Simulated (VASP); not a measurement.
# SrB2N4 (P4/mmm) in VASP: further runs, part 2 of 2

VASP 6.6.1. Earlier steps stand in the parts before.

### 3 Single point, PBE, collinear spin, typed start (species swapped into the Cs2PdCl4 type (P4/mmm, No. 123))

INCAR

```
SYSTEM = SrB2N4
ALGO = Fast ; EDIFF = 1E-7
ENCUT = 520 ; GGA = PE
ISIF = 2 ; ISMEAR = 0
ISPIN = 2 ; LASPH = .TRUE.
LCHARG = .FALSE. ; LORBIT = 11
LREAL = .FALSE. ; LWAVE = .FALSE.
MAGMOM = 0 0 0 1 1 1 1 ; NBANDS = 31
NELM = 150 ; PREC = Accurate
SIGMA = 0.1
```

KPOINTS

```
k-points
0
G
  4 4 6
  0 0 0
```

POSCAR

```
SrB2N4
1.0
    5.3290599400      0.0000000000      0.0000000000
    0.0000000000      5.3290599400      0.0000000000
    0.0000000000      0.0000000000      3.3625148800
Sr B N
1 2 4
Direct
    0.0000000000      0.0000000000      0.0000000000
    0.0000000000      0.5000000000      0.5000000000
    0.5000000000      0.0000000000      0.5000000000
    0.2210000000      0.2210000000      0.0000000000
    0.7790000000      0.2210000000      0.0000000000
    0.7790000000      0.7790000000      0.0000000000
    0.2210000000      0.7790000000      0.0000000000
```

Potentials or basis: VASP PAW PBE potentials, release 64 (Sr_sv, B, N).

Command:

```
cat potpaw_PBE.64/Sr_sv/POTCAR potpaw_PBE.64/B/POTCAR potpaw_PBE.64/N/POTCAR > POTCAR
mpirun -np 1 vasp_std > vasp.out
```

OUTCAR:

```text
SYSTEM = SrB2N4
   EDIFF = 1E-7
   ENCUT = 520
   GGA = PE
   ISIF = 2
   ISMEAR = 0
   ISPIN = 2
   LASPH = .TRUE.
   LORBIT = 11
   LREAL = .FALSE.
   NELM = 150
   PREC = Accurate

 ion  position               nearest neighbor table
   1  0.000  0.000  0.000-   4 1.67   5 1.67   6 1.67   7 1.67   2 3.15   3 3.15   2 3.15   3 3.15
                             2 3.15   2 3.15   3 3.15   3 3.15
   2  0.000  0.500  0.500-   1 3.15   1 3.15   1 3.15   1 3.15
   3  0.500  0.000  0.500-   1 3.15   1 3.15   1 3.15   1 3.15
   4  0.221  0.221  0.000-   1 1.67
   5  0.779  0.221  0.000-   1 1.67
   6  0.779  0.779  0.000-   1 1.67
   7  0.221  0.779  0.000-   1 1.67

 -----------------------------------------------------------------------------
|                                                                             |
|           W    W    AA    RRRRR   N    N  II  N    N   GGGG   !!!           |
|           W    W   A  A   R    R  NN   N  II  NN   N  G    G  !!!           |
|           W    W  A    A  R    R  N N  N  II  N N  N  G       !!!           |
|           W WW W  AAAAAA  RRRRR   N  N N  II  N  N N  G  GGG   !            |
|           WW  WW  A    A  R   R   N   NN  II  N   NN  G    G                |
|           W    W  A    A  R    R  N    N  II  N    N   GGGG   !!!           |
|                                                                             |
|     The distance between some ions is very small. Please check the          |
|     nearest-neighbor list in the OUTCAR file.                               |
|     I HOPE YOU KNOW WHAT YOU ARE DOING!                                     |
|                                                                             |
 -----------------------------------------------------------------------------

  LATTYP: Found a simple tetragonal cell.
 ALAT       =     5.3290599400
 C/A-ratio  =     0.6309771175

  Lattice vectors:

 A1 = (   5.3290599400,   0.0000000000,   0.0000000000)
 A2 = (   0.0000000000,   5.3290599400,   0.0000000000)
 A3 = (   0.0000000000,   0.0000000000,   3.3625148800)

Analysis of symmetry for initial positions (statically):
=====================================================================
 Subroutine PRICEL returns:
 Original cell was already a primitive cell.

 Routine SETGRP: Setting up the symmetry group for a
 simple tetragonal supercell.

 Subroutine GETGRP returns: Found 16 space group operations
 (whereof 16 operations were pure point group operations)
 out of a pool of 16 trial point group operations.

The static configuration has the point symmetry D_4h.

Analysis of symmetry for dynamics (positions and initial velocities):
=====================================================================
 Subroutine PRICEL returns:
 Original cell was already a primitive cell.

 Routine SETGRP: Setting up the symmetry group for a
 simple tetragonal supercell.

 Subroutine GETGRP returns: Found 16 space group operations
 (whereof 16 operations were pure point group operations)
 out of a pool of 16 trial point group operations.

The dynamic configuration has the point symmetry D_4h.

Analysis of structural, dynamic, and magnetic symmetry:
=====================================================================
 Subroutine PRICEL returns:
 Original cell was already a primitive cell.

 Routine SETGRP: Setting up the symmetry group for a
 simple tetragonal supercell.

 Subroutine GETGRP returns: Found 16 space group operations
 (whereof 16 operations were pure point group operations)
 out of a pool of 16 trial point group operations.

The overall configuration has the point symmetry D_4h.

 Subroutine INISYM returns: Found 16 space group operations
 (whereof 16 operations are pure point group operations),
 and found     1 'primitive' translations

[... 128 lines left out ...]
   GGA     = PE    functional components
   LHFCALC =     F    Hartree Fock is set to
   AEXX    =    0.0000 exact exchange contribution
   IVDW    =     0    specifies the selected vdW correction
   LEPSILON=     F    determine dielectric tensor
   LRPA    =     F    only Hartree local field effects (RPA)
 spin polarized calculation
 RMM-DIIS sequential band-by-band and
 Gauss-broadening in eV      SIGMA  =   0.10
  energy-cutoff  :      520.00
  volume of cell :       95.49
 maximum number of plane-waves:      2596
 NGX is ok and might be reduce to    40
   NGX = 19   NGY = 19   NGZ = 13

 number of electron      35.9999999 magnetization       0.0006589

 number of electron      35.9999999 magnetization      -0.0000291

 Free energy of the ion-electron system (eV)
  ---------------------------------------------------
  ext. energy  EPLUGINS =         0.00000000
  ---------------------------------------------------
  free energy    TOTEN  =       -15.90642046 eV

  energy without entropy =      -15.88743654  energy(sigma->0) =      -15.89692850

 E-fermi :   1.2515     XC(G=0):  -9.5475

 val. band max:        1.2323577187   @ k =   0.2500   0.0000   0.0000
 cond. band min:       1.2607097523   @ k =   0.0000   0.0000   0.1667
 fundamental gap:      0.0283520336
 Fermi energy:         1.2515161993

 spin component 1

 k-point     1 :       0.0000    0.0000    0.0000
  band No.  band energies     occupation
      1     -33.9168      1.00000
      2     -20.2503      1.00000
      3     -20.2503      1.00000
      4     -14.0729      1.00000
      5     -12.3627      1.00000
      6     -11.6343      1.00000
[... 781 lines left out ...]
     29      10.0167      0.00000
     30      10.0167      0.00000
 Fermi energy:         1.2515161993

 spin component 2

 k-point     1 :       0.0000    0.0000    0.0000
  band No.  band energies     occupation
      1     -33.9168      1.00000
      2     -20.2503      1.00000
      3     -20.2503      1.00000
      4     -14.0729      1.00000
      5     -12.3627      1.00000
      6     -11.6343      1.00000
[... 781 lines left out ...]
     29      10.0167      0.00000
     30      10.0167      0.00000
 [bands above 30 left out]

------------------------ aborting loop because EDIFF is reached ----------------------------------------

  FORCE on cell =-STRESS in cart. coord.  units (eV):
  Direction    XX          YY          ZZ          XY          YZ          ZX
  --------------------------------------------------------------------------------------
  -------------------------------------------------------------------------------------
  Total       30.1881330     30.1881330     -9.1463671      0.0000000      0.0000000      0.0000000
  in kB      506.5022881    506.5022881   -153.4595029      0.0000000      0.0000000      0.0000000
  external PRESSURE =     286.5150245 kB  Pullay stress =       0.0000000 kB

 VOLUME and BASIS-vectors are now :
 -----------------------------------------------------------------------------
  energy-cutoff  :      520.00
  volume of cell :       95.49
      direct lattice vectors                 reciprocal lattice vectors
     5.329059940  0.000000000  0.000000000     0.187650357  0.000000000  0.000000000
     0.000000000  5.329059940  0.000000000     0.000000000  0.187650357  0.000000000
     0.000000000  0.000000000  3.362514880     0.000000000  0.000000000  0.297396453

 POSITION                                       TOTAL-FORCE (eV/Angst)
 -----------------------------------------------------------------------------------
      0.00000      0.00000      0.00000         0.000000      0.000000      0.000000
      0.00000      2.66453      1.68126         0.000000      0.000000      0.000000
      2.66453      0.00000      1.68126         0.000000      0.000000      0.000000
      1.17772      1.17772      0.00000         7.857875      7.857875      0.000000
      4.15134      1.17772      0.00000        -7.857875      7.857875      0.000000
      4.15134      4.15134      0.00000        -7.857875     -7.857875      0.000000
      1.17772      4.15134      0.00000         7.857875     -7.857875     -0.000000
 -----------------------------------------------------------------------------------
    total drift:                               -0.000000      0.000000      0.000000

  FREE ENERGIE OF THE ION-ELECTRON SYSTEM (eV)
  ---------------------------------------------------
  free  energy   TOTEN  =       -15.9064204612 eV

  energy  without entropy=      -15.8874365441  energy(sigma->0) =      -15.89692850

 total charge

# of ion       s       p       d       tot
------------------------------------------
    1        2.191   5.803   2.655  10.649
    2        0.851   0.383   0.000   1.235
    3        0.851   0.383   0.000   1.235
    4        1.366   2.234   0.000   3.600
    5        1.366   2.234   0.000   3.600
    6        1.366   2.234   0.000   3.600
    7        1.366   2.234   0.000   3.600
--------------------------------------------------
tot          9.358  15.505   2.655  27.517

 magnetization (x)

# of ion       s       p       d       tot
------------------------------------------
    1        0.000  -0.000   0.000   0.000
    2       -0.000   0.000   0.000   0.000
    3       -0.000   0.000   0.000   0.000
    4       -0.000  -0.000   0.000  -0.000
    5       -0.000  -0.000   0.000  -0.000
    6       -0.000  -0.000   0.000  -0.000
    7       -0.000  -0.000   0.000  -0.000
--------------------------------------------------
tot          0.000  -0.000   0.000  -0.000
```

It took 3.2 min on 1 thread of Intel Xeon Platinum 8488C (Sapphire Rapids), shared host; peak memory 0.3 GiB.

What came out:

| Item | Value |
| --- | --- |
| Free energy | -15.9064 eV |
| Pressure | 28.7 GPa |
| Largest force | 11.113 eV/Å |
| Band gap on the k mesh | none (metal or under the smearing width) |
| Net moment | 0.00 μB per cell |
| Valence electrons inside the program's atomic spheres | Sr 10.65; B 1.24; N 3.60 |

Forces on the atoms (eV/Å):
```
Sr   0.000  0.000  0.000
B    0.000  0.000  0.000
B    0.000  0.000  0.000
N    7.858  7.858  0.000
N   -7.858  7.858  0.000
N   -7.858 -7.858  0.000
N    7.858 -7.858  0.000
```

Caveat: the pressure on the cell as given is tens of GPa; forces of over 1 eV/Å show positions far from the minimum, so gaps and moduli don't describe the material at rest.
